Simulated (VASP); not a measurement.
Output of a VASP run:

OSZICAR:
```
       N       E                     dE             d eps       ncg     rms          rms(c)
DAV:   1     0.391327086922E+03    0.39133E+03   -0.22623E+04  4416   0.174E+03
DAV:   2    -0.309835722548E+02   -0.42231E+03   -0.41745E+03  4941   0.511E+02
DAV:   3    -0.509380155296E+02   -0.19954E+02   -0.19712E+02  5767   0.105E+02
DAV:   4    -0.511853308211E+02   -0.24732E+00   -0.24635E+00  4717   0.112E+01
DAV:   5    -0.511887474123E+02   -0.34166E-02   -0.34003E-02  5602   0.111E+00    0.472E+01
DAV:   6    -0.457498035588E+02    0.54389E+01   -0.48185E+01  5071   0.437E+01    0.122E+01
DAV:   7    -0.452614520023E+02    0.48835E+00   -0.68452E+00  4985   0.155E+01    0.113E+01
DAV:   8    -0.451294984622E+02    0.13195E+00   -0.85671E-01  5371   0.639E+00    0.106E+00
DAV:   9    -0.451269491805E+02    0.25493E-02   -0.23097E-02  5247   0.132E+00    0.269E-01
DAV:  10    -0.451264915400E+02    0.45764E-03   -0.58170E-03  5269   0.639E-01    0.116E-01
DAV:  11    -0.451264260334E+02    0.65507E-04   -0.13811E-03  5175   0.217E-01    0.527E-02
DAV:  12    -0.451264027298E+02    0.23304E-04   -0.76733E-05  5128   0.554E-02    0.103E-02
DAV:  13    -0.451263988315E+02    0.38984E-05   -0.13602E-05  5453   0.200E-02    0.256E-03
DAV:  14    -0.451263989329E+02   -0.10140E-06   -0.20024E-07  3600   0.311E-03    0.250E-03
DAV:  15    -0.451263990253E+02   -0.92392E-07   -0.24761E-08  2663   0.123E-03
   1 F= -.45126399E+02 E0= -.45126399E+02  d E =0.000000E+00
```

**OUTCAR**
```
------------------------ aborting loop because EDIFF is reached ----------------------------------------
  FORCE on cell =-STRESS in cart. coord.  units (eV):
  Direction    XX          YY          ZZ          XY          YZ          ZX
  --------------------------------------------------------------------------------------
  Total        0.0939349      0.0939349     -0.2790044     -0.0000000      0.0000000      0.0000000
  in kB        3.8955134      3.8955138    -11.5704060     -0.0000000      0.0000000      0.0000000
  external PRESSURE =      -1.2597930 kB  Pullay stress =       0.0000000 kB
  volume of cell :       38.63
      direct lattice vectors                 reciprocal lattice vectors
     2.816892692  0.000000000  0.000000000     0.355001099  0.204959968  0.000000000
    -1.408446346  2.439500768  0.000000000     0.000000000  0.409919936  0.000000000
     0.000000000  0.000000000  5.622141144     0.000000000  0.000000000  0.177868178
  FREE ENERGIE OF THE ION-ELECTRON SYSTEM (eV)
  ---------------------------------------------------
  free  energy   TOTEN  =       -45.1263990253 eV

  energy  without entropy=      -45.1263990253  energy(sigma->0) =      -45.12639903

 total charge

# of ion       s       p       d       tot
------------------------------------------
    1        2.301   6.255   4.090  12.646
    2        2.301   6.255   4.090  12.646
    3        1.226   2.477   0.000   3.703
    4        1.226   2.477   0.000   3.703
--------------------------------------------------
tot          7.054  17.464   8.179  32.698

 Electric field gradients after diagonalization (V/A^2)
 (convention: |V_zz| > |V_xx| > |V_yy|)
----------------------------------------------------------------------
 ion       V_xx      V_yy      V_zz     asymmetry (V_yy - V_xx)/ V_zz
----------------------------------------------------------------------
   1      11.210    11.207   -22.417       0.000
   2      11.210    11.207   -22.417       0.000
   3      -4.994    -4.993     9.987       0.000
   4      -4.994    -4.993     9.987       0.000
```
(Selected blocks of OUTCAR.)

POSCAR:
```
MoN
1
    2.8168926915     0.0000000000    -0.0000000000
   -1.4084463458     2.4395007685     0.0000000000
   -0.0000000000    -0.0000000000     5.6221411442
Mo N
2 2
Direct
  0.0000000000   0.0000000000   0.0000000000
  0.0000000000   0.0000000000   0.5000000000
  0.3333330000   0.6666670000   0.2500000000
  0.6666670000   0.3333330000   0.7500000000
```

Question: Reconstruct the remaining input files.

Answer: This is not unique; one that fits is the input of the run itself, LDA (Ceperley-Alder, Perdew-Zunger), plane waves, VASP's LDA PAW potentials (set 64).

**INCAR**
```
SYSTEM  =  MoN
PREC  =  Accurate; ENCUT  =  520; LREAL  =  .FALSE.
LASPH  =  .TRUE.
EDIFF  =  1E-7; NELM  =  100; ALGO  =  Normal
LMAXMIX  =  4
ISMEAR  =  -5
ISIF  =  2
LWAVE  =  .FALSE.; LCHARG  =  .TRUE.; LORBIT  =  11
NEDOS  =  601
LEFG  =  .TRUE.
```

**KPOINTS**
```
Automatic mesh
0
Gamma
14 14 6
0 0 0
```

POTCAR, in this order: Mo_sv N (LDA.64 set). Program: vasp_std.

For a metal the tetrahedron method with Blöchl corrections gives inexact stress and forces.

The structure was generated: MoN was put into the NiAs type type (P6_3/mmc), which need not be its known phase. It was relaxed first, which changed the volume by -30 %.
